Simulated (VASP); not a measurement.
# SrAs3W (C2/m) in VASP: single point with PBE

Aim: the single point of SrAs3W with PBE.

Everything below comes from runs of VASP 6.6.1. Logs are shortened: lines on timing, memory, paths and dates and some standing lists are left out, and cuts for length are marked.

### Step 1. The cell of the first run

It takes space group C2/m (No. 12, monoclinic). Conventional cell: a = 14.134 Å, b = 4.763 Å, c = 8.316 Å, α = 90.00°, β = 96.86°, γ = 90.00°. Sr (site symmetry m) has 6 As at 3.11 to 3.25 Å and 1 W at 3.74 Å within 4.1 Å. W (site symmetry m) has 6 As at 2.34 to 2.90 Å within 3.1 Å. As (site symmetry m) has 1 W at 2.34 Å and 3 Sr at 3.16 to 3.18 Å within 3.2 Å. Within 3.2 Å of As (site symmetry m) lie 2 W at 2.44 to 2.90 Å and 1 As at 2.45 Å and 2 Sr at 3.11 Å. As (site symmetry m) has 3 W at 2.58 to 2.64 Å and 2 As at 2.94 Å and 1 Sr at 3.25 Å within 3.4 Å.

### Step 2. Single point, PBE

INCAR

```
SYSTEM = SrAs3W
PREC = Accurate
ENCUT = 520
EDIFF = 1E-6
ISMEAR = 0
SIGMA = 0.01
LREAL = .FALSE.
LASPH = .TRUE.
NELM = 100
ALGO = Normal
ISIF = 2
LWAVE = .FALSE.
LCHARG = .TRUE.
GGA = PE
LELF = .TRUE.
LVHAR = .TRUE.
NBANDS = 50
```

KPOINTS

```
regular mesh
0
G
  6 6 4
  0 0 0
```

POSCAR

```
SrAs3W
1.0
    7.0576593677     -2.3816213353      0.3665290454
    7.0576593677      2.3816213353      0.3665290454
   -1.4206226456      0.0000000000      8.1933558449
Sr W As
2 2 6
Direct
    0.3640058545      0.3640058545      0.6694600741
    0.6359941455      0.6359941455      0.3305399259
    0.1399074898      0.1399074898      0.8665822782
    0.8600925102      0.8600925102      0.1334177218
    0.1398794657      0.1398794657      0.5848164955
    0.0331566108      0.0331566108      0.1431636368
    0.9668433892      0.9668433892      0.8568363632
    0.3093472410      0.3093472410      0.0380254806
    0.6906527590      0.6906527590      0.9619745194
    0.8601205343      0.8601205343      0.4151835045
```

Potentials or basis: VASP PAW PBE potentials, release 64 (Sr_sv, W_sv, As).

Launch:

```sh
> cat potpaw_PBE.64/Sr_sv/POTCAR potpaw_PBE.64/W_sv/POTCAR potpaw_PBE.64/As/POTCAR > POTCAR
> mpirun -np 1 vasp_std > vasp.out
```

OUTCAR:

```text
SYSTEM = SrAs3W
   PREC = Accurate
   ENCUT = 520
   EDIFF = 1E-6
   ISMEAR = 0
   LREAL = .FALSE.
   LASPH = .TRUE.
   NELM = 100
   ISIF = 2
   GGA = PE

 ion  position               nearest neighbor table
   1  0.364  0.364  0.669-   7 3.11   7 3.11   5 3.16  10 3.18  10 3.18   8 3.25   3 3.74   2 4.67
                             2 4.67   2 5.03
   2  0.636  0.636  0.331-   6 3.11   6 3.11  10 3.16   5 3.18   5 3.18   9 3.25   4 3.74   1 4.67
                             1 4.67   1 5.03
   3  0.140  0.140  0.867-   5 2.34   7 2.44   9 2.58   9 2.58   8 2.64   6 2.90   1 3.74
   4  0.860  0.860  0.133-  10 2.34   6 2.44   8 2.58   8 2.58   9 2.64   7 2.90   2 3.74
   5  0.140  0.140  0.585-   3 2.34   1 3.16   2 3.18   2 3.18
   6  0.033  0.033  0.143-   4 2.44   7 2.45   3 2.90   2 3.11   2 3.11
   7  0.967  0.967  0.857-   3 2.44   6 2.45   4 2.90   1 3.11   1 3.11
   8  0.309  0.309  0.038-   4 2.58   4 2.58   3 2.64   1 3.25
   9  0.691  0.691  0.962-   3 2.58   3 2.58   4 2.64   2 3.25
  10  0.860  0.860  0.415-   4 2.34   2 3.16   1 3.18   1 3.18

  LATTYP: Found a base centered monoclinic cell.
 ALAT       =    14.1343410588
 B/A-ratio  =     0.3369978587
 C/A-ratio  =     0.5883261690
 COS(beta)  =    -0.1195071096

  Lattice vectors:

 A1 = (   7.0576593677,  -2.3816213353,   0.3665290454)
 A2 = (   7.0576593677,   2.3816213353,   0.3665290454)
 A3 = (  -1.4206226456,   0.0000000000,   8.1933558449)

Analysis of symmetry for initial positions (statically):
=====================================================================
 Subroutine PRICEL returns:
 Original cell was already a primitive cell.

 Routine SETGRP: Setting up the symmetry group for a
 base centered monoclinic supercell.

 Subroutine GETGRP returns: Found  4 space group operations
 (whereof  4 operations were pure point group operations)
 out of a pool of  4 trial point group operations.

The static configuration has the point symmetry C_2h.

Analysis of symmetry for dynamics (positions and initial velocities):
=====================================================================
 Subroutine PRICEL returns:
 Original cell was already a primitive cell.

 Routine SETGRP: Setting up the symmetry group for a
 base centered monoclinic supercell.

 Subroutine GETGRP returns: Found  4 space group operations
 (whereof  4 operations were pure point group operations)
 out of a pool of  4 trial point group operations.

The dynamic configuration has the point symmetry C_2h.

 Subroutine INISYM returns: Found  4 space group operations
 (whereof  4 operations are pure point group operations),
 and found     1 'primitive' translations

----------------------------------------------------------------------------------------

                                     Primitive cell

  volume of cell :     277.9191

  direct lattice vectors                    reciprocal lattice vectors
     7.057659368 -2.381621335  0.366529045     0.070212779 -0.209941015  0.012173994
     7.057659368  2.381621335  0.366529045     0.070212779  0.209941015  0.012173994
    -1.420622646  0.000000000  8.193355845    -0.006281925  0.000000000  0.120960907

  length of vectors
     7.457681910  7.457681910  8.315602726     0.221705368  0.221705368  0.121123918

  position of ions in fractional coordinates (direct lattice)
     0.364005855  0.364005855  0.669460074
     0.635994145  0.635994145  0.330539926
     0.139907490  0.139907490  0.866582278
     0.860092510  0.860092510  0.133417722
     0.139879466  0.139879466  0.584816496
     0.033156611  0.033156611  0.143163637
     0.966843389  0.966843389  0.856836363
     0.309347241  0.309347241  0.038025481
     0.690652759  0.690652759  0.961974519
     0.860120534  0.860120534  0.415183504

  ion indices of the primitive-cell ions
   primitive index   ion index
                 1           1
                 2           2
                 3           3
                 4           4
                 5           5
                 6           6
                 7           7
                 8           8
                 9           9
                10          10

----------------------------------------------------------------------------------------

 KPOINTS: regular mesh

Automatic generation of k-mesh.
 Grid dimensions read from file:
 generate k-points for:    6    6    4

 Generating k-lattice:

  Cartesian coordinates                     Fractional coordinates (reciprocal lattice)
     0.011702130 -0.034990169  0.002028999     0.166666667  0.000000000  0.000000000
     0.011702130  0.034990169  0.002028999     0.000000000  0.166666667  0.000000000
    -0.001570481  0.000000000  0.030240227     0.000000000  0.000000000  0.250000000

  Length of vectors
     0.036950895  0.036950895  0.030280980

  Shift w.r.t. Gamma in fractional coordinates (k-lattice)
     0.000000000  0.000000000  0.000000000

 Subroutine IBZKPT returns following result:
 ===========================================

 Found     47 irreducible k-points:

 Following reciprocal coordinates:
            Coordinates               Weight
  0.000000  0.000000  0.000000      1.000000
  0.166667  0.000000 -0.000000      4.000000
  0.333333  0.000000  0.000000      4.000000
  0.500000  0.000000  0.000000      2.000000
  0.166667  0.166667 -0.000000      2.000000
  0.333333  0.166667  0.000000      4.000000
[... 16 lines left out ...]
 -0.333333  0.166667  0.250000      4.000000
 -0.166667  0.166667  0.250000      4.000000
 [... further k-points ...]
   k-points           NKPTS =     47   k-points in BZ     NKDIM =     47   number of bands    NBANDS=     50
   number of dos      NEDOS =    301   number of ions     NIONS =     10
   total plane-waves  NPLWV = 200704
   dimension x,y,z NGX =    56 NGY =   56 NGZ =   64
   dimension x,y,z NGXF=   112 NGYF=  112 NGZF=  128
   ions per type =               2   2   6
   NGX,Y,Z   is equivalent  to a cutoff of  12.48, 12.48, 12.79 a.u.
   NGXF,Y,Z  is equivalent  to a cutoff of  24.97, 24.97, 25.59 a.u.
 SYSTEM =  SrAs3W
   PREC   = accura    normal or accurate (medium, high low for compatibility)
   ISTART =      0    job   : 0-new  1-cont  2-samecut
   ICHARG =      2    charge: 1-file 2-atom 10-const
   ISPIN  =      1    spin polarized calculation?
   LNONCOLLINEAR =      F non collinear calculations
   LSORBIT =      F    spin-orbit coupling
   LASPH  =      T    aspherical Exc in radial PAW
   ENCUT  =  520.0 eV  38.22 Ry    6.18 a.u.  13.87 13.87 15.46*2*pi/ulx,y,z
   NELM   =    100;   NELMIN=  2; NELMDL= -5     # of ELM steps
   EDIFF  = 0.1E-05   stopping-criterion for ELM
   LREAL  =      F    real-space projection
[... 7 lines left out ...]
   TEBEG  =    0.0;   TEEND  =   0.0 temperature during run
   PSTRESS=    0.0 pullay stress
   NELECT =      78.0000    total number of electrons
   NUPDOWN=      -1.0000    fix difference up-down
   EMIN   =  10.00;   EMAX   =-10.00  energy-range for DOS
   EFERMI =   0.00;   METHOD = LEGACY
   ISMEAR =     0;   SIGMA  =   0.01  broadening in eV -4-tet -1-fermi 0-gaus
   EFERMI_NEDOS =   21; number of points for ismear=-14 and -15
   IALGO  =     38    algorithm
   IMIX   =      4    mixing-type and parameters
     AMIX     =   0.40;   BMIX     =  1.00
     AMIX_MAG =   1.60;   BMIX_MAG =  1.00
  volume/ion in A,a.u.               =      27.79       187.55
  Fermi-wavevector in a.u.,A,eV,Ry     =   1.071849  2.025501 15.631191  1.148860
  Thomas-Fermi vector in A             =   2.207602
   LORBIT       =      0    0 simple, 1 ext, 2 COOP (PROOUT), +10 PAW based schemes
   GGA     = PE    functional components
   LHFCALC =     F    Hartree Fock is set to
   AEXX    =    0.0000 exact exchange contribution
   IVDW    =     0    specifies the selected vdW correction
   LEPSILON=     F    determine dielectric tensor
   LRPA    =     F    only Hartree local field effects (RPA)
 non-spin polarized calculation
 Gauss-broadening in eV      SIGMA  =   0.01
  energy-cutoff  :      520.00
  volume of cell :      277.92
 maximum number of plane-waves:      7512
   NGX = 27   NGY = 27   NGZ = 31

 number of electron      78.0000004 magnetization

 Free energy of the ion-electron system (eV)
  ---------------------------------------------------
  ext. energy  EPLUGINS =         0.00000000
  ---------------------------------------------------
  free energy    TOTEN  =       -59.06566430 eV

  energy without entropy =      -59.06566430  energy(sigma->0) =      -59.06566430

 E-fermi :   3.4884     XC(G=0):  -9.0856

 val. band max:        3.3447058254   @ k =   0.1667   0.0000   0.2500
 cond. band min:       3.5847529911   @ k =   0.3333   0.3333   0.5000
 fundamental gap:      0.2400471658
 Fermi energy:         3.4883547694

 k-point     1 :       0.0000    0.0000    0.0000
  band No.  band energies     occupation
      1     -70.8756      2.00000
      2     -70.8755      2.00000
      3     -35.1375      2.00000
      4     -35.1362      2.00000
      5     -35.0761      2.00000
      6     -35.0737      2.00000
[... 42 lines left out ...]
     49       6.5096      0.00000
     50       6.9853      0.00000

 k-point     2 :       0.1667    0.0000   -0.0000
  band No.  band energies     occupation
      1     -70.8756      2.00000
      2     -70.8755      2.00000
      3     -35.1375      2.00000
      4     -35.1361      2.00000
      5     -35.0767      2.00000
      6     -35.0746      2.00000
[... 42 lines left out ...]
     49       6.5623      0.00000
     50       7.0462      0.00000

 k-point     3 :       0.3333    0.0000    0.0000
  band No.  band energies     occupation
      1     -70.8756      2.00000
      2     -70.8755      2.00000
      3     -35.1376      2.00000
      4     -35.1359      2.00000
      5     -35.0777      2.00000
      6     -35.0765      2.00000
[... 1102 lines left out ...]
     49       7.0302      0.00000
     50       7.2321      0.00000

 k-point    24 :      -0.1667    0.1667    0.2500
  band No.  band energies     occupation
      1     -70.8756      2.00000
      2     -70.8755      2.00000
      3     -35.1375      2.00000
      4     -35.1359      2.00000
      5     -35.0777      2.00000
      6     -35.0765      2.00000
[... 42 lines left out ...]
     49       6.6224      0.00000
     50       7.1917      0.00000

 [... further k-points ...]

------------------------ aborting loop because EDIFF is reached ----------------------------------------

  FORCE on cell =-STRESS in cart. coord.  units (eV):
  Direction    XX          YY          ZZ          XY          YZ          ZX
  --------------------------------------------------------------------------------------
  -------------------------------------------------------------------------------------
  Total        0.2644269      0.2569083      0.4700804      0.0000000      0.0000000      0.0520207
  in kB        1.5243965      1.4810520      2.7099694      0.0000000      0.0000000      0.2998947
  external PRESSURE =       1.9051393 kB  Pullay stress =       0.0000000 kB

 VOLUME and BASIS-vectors are now :
 -----------------------------------------------------------------------------
  energy-cutoff  :      520.00
  volume of cell :      277.92
      direct lattice vectors                 reciprocal lattice vectors
     7.057659368 -2.381621335  0.366529045     0.070212779 -0.209941015  0.012173994
     7.057659368  2.381621335  0.366529045     0.070212779  0.209941015  0.012173994
    -1.420622646  0.000000000  8.193355845    -0.006281925  0.000000000  0.120960907

 POSITION                                       TOTAL-FORCE (eV/Angst)
 -----------------------------------------------------------------------------------
      4.18701      0.00000      5.75196         0.002417      0.000000     -0.006265
      8.50769      0.00000      3.17445        -0.002417      0.000000      0.006265
      0.74375      0.00000      7.20278         0.005970      0.000000      0.016105
     11.95094      0.00000      1.72364        -0.005970      0.000000     -0.016105
      1.14364      0.00000      4.89415        -0.003953      0.000000     -0.028869
      0.26463      0.00000      1.19730         0.026485      0.000000      0.044898
     12.43006      0.00000      7.72912        -0.026485      0.000000     -0.044898
      4.31252      0.00000      0.53833         0.005411      0.000000      0.007252
      8.38218      0.00000      8.38809        -0.005411      0.000000     -0.007252
     11.55106      0.00000      4.03226         0.003953      0.000000      0.028869
 -----------------------------------------------------------------------------------
    total drift:                                0.000000     -0.000000     -0.000000

  FREE ENERGIE OF THE ION-ELECTRON SYSTEM (eV)
  ---------------------------------------------------
  free  energy   TOTEN  =       -59.0656643002 eV

  energy  without entropy=      -59.0656643002  energy(sigma->0) =      -59.06566430
```

It took 12 min on 1 thread of Intel Xeon Platinum 8488C (Sapphire Rapids), shared host; peak memory 0.84 GiB.

What came out:

```
Free energy            : -59.0657 eV
Pressure               : 0.2 GPa
Largest force          : 0.052 eV/Å
Band gap on the k mesh : 0.24 eV (least direct gap 0.30 eV)
```

Forces on the atoms (eV/Å):
```
Sr   0.002  0.000 -0.006
Sr  -0.002  0.000  0.006
W    0.006  0.000  0.016
W   -0.006  0.000 -0.016
As  -0.004  0.000 -0.029
As   0.026  0.000  0.045
As  -0.026  0.000 -0.045
As   0.005  0.000  0.007
As  -0.005  0.000 -0.007
As   0.004  0.000  0.029
```

Stress tensor (GPa, compression positive):
```
0.15 0.00 0.03
0.00 0.15 0.00
0.03 0.00 0.27
```

Caveat: spin-orbit coupling is left out, which moves the levels of the heavy elements. A k mesh can miss the band edges.
